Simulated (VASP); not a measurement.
Given:

```yaml
crystal:
  lattice:
    - [3.26886, 0.00000, 0.00000]
    - [-1.63443, 2.83091, 0.00000]
    - [0.00000, 0.00000, 7.25465]
  atoms:
    - { symbol: Mo, position: [0.00000, 0.00000, 0.00000] }
    - { symbol: Se, position: [0.33333, 0.66667, 0.22959] }
    - { symbol: Se, position: [0.33333, 0.66667, 0.77041] }
```

Calculation: PBEsol GGA, VASP's PBE PAW potentials (set 64) (plane waves; VASP). Numerical set-up: 400 eV cut-off, 7×7×3 Γ-centred mesh, Gaussian smearing of 0.050 eV, potentials Mo_sv Se.

Without a dispersion term in the relaxation, distances and binding between the weakly bound layers, chains or molecules are unreliable, and so is what depends on them.

Predict the energy per atom (σ→0).

- energy per atom (σ→0): -7.197 eV/atom

The absolute energy has meaning only against runs of the same code, potentials and settings.

The structure comes from a computed database's MoSe2 entry (P-6m2); how it stands against other phases isn't given here. It was relaxed first, which changed the volume by -60 %. The start is the result of an earlier pass.
